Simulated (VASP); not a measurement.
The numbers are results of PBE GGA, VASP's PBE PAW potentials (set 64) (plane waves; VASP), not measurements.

Input for VASP

File POSCAR:
```
KBr(100) slab
28.6496540
  0.1654930856   0.0000000000   0.0000000000
  0.0000000000   0.1654930856   0.0000000000
  0.0000000000   0.0000000000   1.0000000032
K Br
4 4
Cart
  0.0000000000   0.0827465428   0.3257577137
  0.0827465428   0.0000000000   0.4412779397
  0.0000000000   0.0827465428   0.5587220635
  0.0827465428   0.0000000000   0.6742422894
  0.0000000000   0.0827465428   0.4411697994
  0.0827465428   0.0000000000   0.3235384966
  0.0000000000   0.0827465428   0.6764615065
  0.0827465428   0.0000000000   0.5588302038
```

INCAR:
```
SYSTEM = KBr(100) slab
PREC = Normal; ENCUT = 400; LREAL = .FALSE.
LASPH = .TRUE.
EDIFF = 1E-6; NELM = 100; NELMIN = 4
ALGO = Normal; LMAXMIX = 4
ISMEAR = 0; SIGMA = 0.05
GGA = PE
LWAVE = .FALSE.; LCHARG = .FALSE.; LORBIT = 11
LVHAR = .TRUE.
DIPOL = 0.5 0.5 0.5
LDIPOL = .TRUE.; IDIPOL = 3
```

**KPOINTS**
```
Automatic
0
Gamma
 4 4 1
0 0 0
```

POTCAR, in this order: K_sv Br (PBE.64 set). Program: vasp_std. Read from the step before: WAVECAR.

Problem. What will the output report for the number of irreducible k-points (NKPTS), largest plane-wave count, number of space-group operations, FFT grid (NGX, NGY, NGZ)?

Solution. 
```
Item                                            Value
--------------------------------------  -------------
number of irreducible k-points (NKPTS)              6
largest plane-wave count                        11736
number of space-group operations                   16
FFT grid (NGX, NGY, NGZ)                24 × 24 × 140
```

The cell is a thin slab with vacuum, built from KBr (rock salt): (100) face.
